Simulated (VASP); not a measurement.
Method: optB88-vdW, VASP's PBE PAW potentials (set 64) (plane waves; VASP).

Input for VASP

File KPOINTS:
```
Automatic mesh
0
Gamma
7 7 7
0 0 0
```

**INCAR**
```
! general
SYSTEM  =Mg2Ge
PREC    =Accurate
ENCUT   =520
LREAL   =.FALSE.
LASPH   =.TRUE.

! electronic loop
EDIFF   =1E-7
NELM    =100
ALGO    =Normal
LMAXMIX =4

! smearing
ISMEAR  =-5

! functional
GGA     =BO
LUSE_VDW=.TRUE.
AGGAC   =0.0
PARAM1  =0.1833333333
PARAM2  =0.22

! ions
ISIF    =2

! output
LWAVE   =.FALSE.
LCHARG  =.TRUE.
LORBIT  =11
NEDOS   =601

! other
LEFG    =.TRUE.
```

POSCAR:
```
Mg2Ge
3.1899240
  0.0000000000   0.9999999467   0.9999999467
  0.9999999467   0.0000000000   0.9999999467
  0.9999999467   0.9999999467   0.0000000000
Mg Ge
2 1
Direct
  0.2500000000   0.2500000000   0.2500000000
  0.7500000000   0.7500000000   0.7500000000
  0.0000000000   0.0000000000   0.0000000000
```

POTCAR, in this order: Mg Ge_d (PBE.64 set). Program: vasp_std.

Q: What will the output report for the number of irreducible k-points (NKPTS), largest plane-wave count, number of space-group operations, FFT grid (NGX, NGY, NGZ)?

A: 
The number of irreducible k-points (NKPTS) comes out as 20 and the largest plane-wave count comes out as 1807. The number of space-group operations is 48 and the FFT grid (NGX, NGY, NGZ) comes out as 36 × 36 × 36.

The compound is Mg2Ge in the antifluorite structure. It was relaxed first.
